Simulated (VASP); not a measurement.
# KTcCl3 (Pm-3m) in VASP: single point with LDA

Aim: the single point of KTcCl3 with LDA.

Everything below comes from runs of VASP 6.6.1. Logs are shortened: lines on timing, memory, paths and dates and some standing lists are left out, and cuts for length are marked.

## Step 1: Starting point

It takes space group Pm-3m (No. 221, cubic). Conventional cell: a = 4.743 Å, b = 4.743 Å, c = 4.743 Å, α = 90.00°, β = 90.00°, γ = 90.00°. K (site symmetry m-3m) is surrounded by 12 Cl at 3.35 Å. Tc (site symmetry m-3m) is surrounded by 6 Cl at 2.37 Å. Cl (site symmetry 4/mmm) is surrounded by 2 Tc at 2.37 Å.

The cell was built by a generator and needn't be a form met in nature.

## Step 2: Single point, LDA

Contents of INCAR:

```
SYSTEM = KTcCl3
PREC = Accurate
ENCUT = 520
EDIFF = 1E-7
ISMEAR = 0
SIGMA = 0.08
LREAL = .FALSE.
LASPH = .TRUE.
NELM = 60
ALGO = Normal
ISIF = 2
LWAVE = .FALSE.
LCHARG = .TRUE.
GGA = CA
LELF = .TRUE.
LVHAR = .TRUE.
NBANDS = 30
```

Contents of KPOINTS:

```
regular mesh
0
G
  6 6 6
  0 0 0
```

Contents of POSCAR:

```
KTcCl3
1.0
    0.0000000000     -4.7426612700      0.0000000000
    0.0000000000      0.0000000000      4.7426612700
   -4.7426612700      0.0000000000      0.0000000000
K Tc Cl
1 1 3
Direct
    0.0000000000      0.0000000000      0.0000000000
    0.5000000000      0.5000000000      0.5000000000
    0.5000000000      0.5000000000      0.0000000000
    0.5000000000      0.0000000000      0.5000000000
    0.0000000000      0.5000000000      0.5000000000
```

Potentials or basis: VASP PAW LDA potentials, release 64 (K_sv, Tc_pv, Cl).

Started as:

```console
$ cat potpaw_LDA.64/K_sv/POTCAR potpaw_LDA.64/Tc_pv/POTCAR potpaw_LDA.64/Cl/POTCAR > POTCAR
$ mpirun -np 1 vasp_std > vasp.out
```

OUTCAR:

```text
SYSTEM = KTcCl3
   PREC = Accurate
   ENCUT = 520
   EDIFF = 1E-7
   ISMEAR = 0
   LREAL = .FALSE.
   LASPH = .TRUE.
   NELM = 60
   ISIF = 2
   GGA = CA

 ion  position               nearest neighbor table
   1  0.000  0.000  0.000-
   2  0.500  0.500  0.500-   3 2.37   4 2.37   5 2.37   3 2.37   4 2.37   5 2.37
   3  0.500  0.500  0.000-   2 2.37   2 2.37
   4  0.500  0.000  0.500-   2 2.37   2 2.37
   5  0.000  0.500  0.500-   2 2.37   2 2.37

  LATTYP: Found a simple cubic cell.
 ALAT       =     4.7426612700

  Lattice vectors:

 A1 = (   0.0000000000,  -4.7426612700,   0.0000000000)
 A2 = (   0.0000000000,   0.0000000000,   4.7426612700)
 A3 = (  -4.7426612700,   0.0000000000,   0.0000000000)

Analysis of symmetry for initial positions (statically):
=====================================================================
 Subroutine PRICEL returns:
 Original cell was already a primitive cell.

 Routine SETGRP: Setting up the symmetry group for a
 simple cubic supercell.

 Subroutine GETGRP returns: Found 48 space group operations
 (whereof 48 operations were pure point group operations)
 out of a pool of 48 trial point group operations.

The static configuration has the point symmetry O_h .

Analysis of symmetry for dynamics (positions and initial velocities):
=====================================================================
 Subroutine PRICEL returns:
 Original cell was already a primitive cell.

 Routine SETGRP: Setting up the symmetry group for a
 simple cubic supercell.

 Subroutine GETGRP returns: Found 48 space group operations
 (whereof 48 operations were pure point group operations)
 out of a pool of 48 trial point group operations.

The dynamic configuration has the point symmetry O_h .

 Subroutine INISYM returns: Found 48 space group operations
 (whereof 48 operations are pure point group operations),
 and found     1 'primitive' translations

----------------------------------------------------------------------------------------

                                     Primitive cell

  volume of cell :     106.6759

  direct lattice vectors                    reciprocal lattice vectors
     0.000000000 -4.742661270  0.000000000     0.000000000 -0.210852081  0.000000000
     0.000000000  0.000000000  4.742661270     0.000000000  0.000000000  0.210852081
    -4.742661270  0.000000000  0.000000000    -0.210852081  0.000000000  0.000000000

  length of vectors
     4.742661270  4.742661270  4.742661270     0.210852081  0.210852081  0.210852081

  position of ions in fractional coordinates (direct lattice)
     0.000000000  0.000000000  0.000000000
     0.500000000  0.500000000  0.500000000
     0.500000000  0.500000000  0.000000000
     0.500000000  0.000000000  0.500000000
     0.000000000  0.500000000  0.500000000

  ion indices of the primitive-cell ions
   primitive index   ion index
                 1           1
                 2           2
                 3           3
                 4           4
                 5           5

----------------------------------------------------------------------------------------

 KPOINTS: regular mesh

Automatic generation of k-mesh.
 Grid dimensions read from file:
 generate k-points for:    6    6    6

 Generating k-lattice:

  Cartesian coordinates                     Fractional coordinates (reciprocal lattice)
     0.000000000 -0.035142014  0.000000000     0.166666667  0.000000000  0.000000000
     0.000000000  0.000000000  0.035142014     0.000000000  0.166666667  0.000000000
    -0.035142014  0.000000000  0.000000000     0.000000000  0.000000000  0.166666667

  Length of vectors
     0.035142014  0.035142014  0.035142014

  Shift w.r.t. Gamma in fractional coordinates (k-lattice)
     0.000000000  0.000000000  0.000000000

 Subroutine IBZKPT returns following result:
 ===========================================

 Found     20 irreducible k-points:

 Following reciprocal coordinates:
            Coordinates               Weight
  0.000000  0.000000  0.000000      1.000000
  0.166667  0.000000  0.000000      6.000000
  0.333333  0.000000  0.000000      6.000000
  0.500000  0.000000  0.000000      3.000000
  0.166667  0.166667  0.000000     12.000000
  0.333333  0.166667  0.000000     24.000000
[... 12 lines left out ...]
  0.500000  0.500000  0.333333      6.000000
  0.500000  0.500000  0.500000      1.000000
   k-points           NKPTS =     20   k-points in BZ     NKDIM =     20   number of bands    NBANDS=     30
   number of dos      NEDOS =    301   number of ions     NIONS =      5
   total plane-waves  NPLWV =  46656
   dimension x,y,z NGX =    36 NGY =   36 NGZ =   36
   dimension x,y,z NGXF=    72 NGYF=   72 NGZF=   72
   ions per type =               1   1   3
   NGX,Y,Z   is equivalent  to a cutoff of  12.62, 12.62, 12.62 a.u.
   NGXF,Y,Z  is equivalent  to a cutoff of  25.24, 25.24, 25.24 a.u.
 SYSTEM =  KTcCl3
   PREC   = accura    normal or accurate (medium, high low for compatibility)
   ISTART =      0    job   : 0-new  1-cont  2-samecut
   ICHARG =      2    charge: 1-file 2-atom 10-const
   ISPIN  =      1    spin polarized calculation?
   LNONCOLLINEAR =      F non collinear calculations
   LSORBIT =      F    spin-orbit coupling
   LASPH  =      T    aspherical Exc in radial PAW
   ENCUT  =  520.0 eV  38.22 Ry    6.18 a.u.   8.82  8.82  8.82*2*pi/ulx,y,z
   NELM   =     60;   NELMIN=  2; NELMDL= -5     # of ELM steps
   EDIFF  = 0.1E-06   stopping-criterion for ELM
   LREAL  =      F    real-space projection
   EDIFFG = 0.1E-05   stopping-criterion for IOM
   NSW    =      0    number of steps for IOM
   IBRION =     -1    ionic relax: 0-MD 1-quasi-New 2-CG
   NFREE  =      0    steps in history (QN), initial steepest desc. (CG)
   ISIF   =      2    stress and relaxation
   ISYM   =      2    0-nonsym 1-usesym 2-fastsym
   POTIM  = 0.5000    time-step for ionic-motion
   TEBEG  =    0.0;   TEEND  =   0.0 temperature during run
   PSTRESS=    0.0 pullay stress
   NELECT =      43.0000    total number of electrons
   NUPDOWN=      -1.0000    fix difference up-down
   EMIN   =  10.00;   EMAX   =-10.00  energy-range for DOS
   EFERMI =   0.00;   METHOD = LEGACY
   ISMEAR =     0;   SIGMA  =   0.08  broadening in eV -4-tet -1-fermi 0-gaus
   EFERMI_NEDOS =   21; number of points for ismear=-14 and -15
   IALGO  =     38    algorithm
   IMIX   =      4    mixing-type and parameters
     AMIX     =   0.40;   BMIX     =  1.00
     AMIX_MAG =   1.60;   BMIX_MAG =  1.00
  volume/ion in A,a.u.               =      21.34       143.98
  Fermi-wavevector in a.u.,A,eV,Ry     =   1.209323  2.285289 19.897996  1.462461
  Thomas-Fermi vector in A             =   2.344904
   LORBIT       =      0    0 simple, 1 ext, 2 COOP (PROOUT), +10 PAW based schemes
   GGA     = CA    functional components
   LHFCALC =     F    Hartree Fock is set to
   AEXX    =    0.0000 exact exchange contribution
   IVDW    =     0    specifies the selected vdW correction
   LEPSILON=     F    determine dielectric tensor
   LRPA    =     F    only Hartree local field effects (RPA)
 non-spin polarized calculation
 Gauss-broadening in eV      SIGMA  =   0.08
  energy-cutoff  :      520.00
  volume of cell :      106.68
 maximum number of plane-waves:      2897
 NGX is ok and might be reduce to    36
   NGX = 17   NGY = 17   NGZ = 17

 number of electron      42.9999988 magnetization

 Free energy of the ion-electron system (eV)
  ---------------------------------------------------
  ext. energy  EPLUGINS =         0.00000000
  ---------------------------------------------------
  free energy    TOTEN  =       -23.85444786 eV

  energy without entropy =      -23.81877300  energy(sigma->0) =      -23.83661043

 E-fermi :   4.7587     XC(G=0):  -9.9996

 val. band max:        4.7461665536   @ k =   0.5000   0.1667   0.0000
 cond. band min:       4.7669898422   @ k =   0.5000   0.3333   0.1667
 fundamental gap:      0.0208232886
 Fermi energy:         4.7587354785

 k-point     1 :       0.0000    0.0000    0.0000
  band No.  band energies     occupation
      1     -34.0678      2.00000
      2     -34.0678      2.00000
      3     -34.0678      2.00000
      4     -25.5448      2.00000
      5     -12.5309      2.00000
      6     -11.6006      2.00000
[... 22 lines left out ...]
     29      10.5241      0.00000
     30      10.5241      0.00000

 k-point     2 :       0.1667    0.0000    0.0000
  band No.  band energies     occupation
      1     -34.0695      2.00000
      2     -34.0678      2.00000
      3     -34.0678      2.00000
      4     -25.5443      2.00000
      5     -12.4718      2.00000
      6     -11.6053      2.00000
[... 22 lines left out ...]
     29      10.4800      0.00000
     30      10.7259      0.00000

 k-point     3 :       0.3333    0.0000    0.0000
  band No.  band energies     occupation
      1     -34.0727      2.00000
      2     -34.0677      2.00000
      3     -34.0677      2.00000
      4     -25.5433      2.00000
      5     -12.3560      2.00000
      6     -11.6043      2.00000
[... 22 lines left out ...]
     29      11.0932      0.00000
     30      11.2639      0.00000

 k-point     4 :       0.5000    0.0000    0.0000
  band No.  band energies     occupation
      1     -34.0744      2.00000
      2     -34.0677      2.00000
      3     -34.0677      2.00000
      4     -25.5428      2.00000
      5     -12.3008      2.00000
      6     -11.5964      2.00000
[... 22 lines left out ...]
     29      11.7475      0.00000
     30      11.7475      0.00000

 k-point     5 :       0.1667    0.1667    0.0000
  band No.  band energies     occupation
      1     -34.0694      2.00000
      2     -34.0694      2.00000
      3     -34.0678      2.00000
      4     -25.5438      2.00000
      5     -12.4083      2.00000
      6     -11.6075      2.00000
[... 22 lines left out ...]
     29      10.5496      0.00000
     30      10.8261      0.00000
[... 394 lines left out ...]
     29      11.4687      0.00000
     30      11.4687      0.00000

 k-point    18 :       0.5000    0.3333    0.3333
  band No.  band energies     occupation
      1     -34.0741      2.00000
      2     -34.0725      2.00000
      3     -34.0725      2.00000
      4     -25.5402      2.00000
      5     -11.7683      2.00000
      6     -11.5850      2.00000
[... 22 lines left out ...]
     29      11.4365      0.00000
     30      11.8787      0.00000

 k-point    19 :       0.5000    0.5000    0.3333
  band No.  band energies     occupation
      1     -34.0741      2.00000
      2     -34.0741      2.00000
      3     -34.0725      2.00000
      4     -25.5398      2.00000
      5     -11.6533      2.00000
      6     -11.5743      2.00000
[... 22 lines left out ...]
     29      11.6563      0.00000
     30      12.0469      0.00000

 k-point    20 :       0.5000    0.5000    0.5000
  band No.  band energies     occupation
      1     -34.0741      2.00000
      2     -34.0741      2.00000
      3     -34.0741      2.00000
      4     -25.5394      2.00000
      5     -11.5571      2.00000
      6     -11.5571      2.00000
[... 22 lines left out ...]
     29      11.9063      0.00000
     30      11.9063      0.00000

------------------------ aborting loop because EDIFF is reached ----------------------------------------

  FORCE on cell =-STRESS in cart. coord.  units (eV):
  Direction    XX          YY          ZZ          XY          YZ          ZX
  --------------------------------------------------------------------------------------
  -------------------------------------------------------------------------------------
  Total        0.0410098      0.0410098      0.0410098     -0.0000000      0.0000000      0.0000000
  in kB        0.6159313      0.6159313      0.6159313     -0.0000000      0.0000000      0.0000000
  external PRESSURE =       0.6159313 kB  Pullay stress =       0.0000000 kB

 VOLUME and BASIS-vectors are now :
 -----------------------------------------------------------------------------
  energy-cutoff  :      520.00
  volume of cell :      106.68
      direct lattice vectors                 reciprocal lattice vectors
     0.000000000 -4.742661270  0.000000000     0.000000000 -0.210852081  0.000000000
     0.000000000  0.000000000  4.742661270     0.000000000  0.000000000  0.210852081
    -4.742661270  0.000000000  0.000000000    -0.210852081  0.000000000  0.000000000

 POSITION                                       TOTAL-FORCE (eV/Angst)
 -----------------------------------------------------------------------------------
      0.00000      0.00000      0.00000         0.000000      0.000000      0.000000
     -2.37133     -2.37133      2.37133         0.000000      0.000000      0.000000
      0.00000     -2.37133      2.37133         0.000000      0.000000      0.000000
     -2.37133     -2.37133      0.00000         0.000000      0.000000      0.000000
     -2.37133      0.00000      2.37133         0.000000      0.000000      0.000000
 -----------------------------------------------------------------------------------
    total drift:                               -0.000000     -0.000000      0.000000

  FREE ENERGIE OF THE ION-ELECTRON SYSTEM (eV)
  ---------------------------------------------------
  free  energy   TOTEN  =       -23.8544478627 eV

  energy  without entropy=      -23.8187730014  energy(sigma->0) =      -23.83661043
```

It took 46 s on 1 thread of AMD EPYC 9R14 (Zen 4), shared host; peak memory 0.17 GiB.

Results:

```
Free energy            : -23.8544 eV
Pressure               : 0.1 GPa
Band gap on the k mesh : none (metal or under the smearing width)
```

Caveat: an odd number of electrons without spin polarisation forces a metal; a magnetic or distorted state may lie lower.
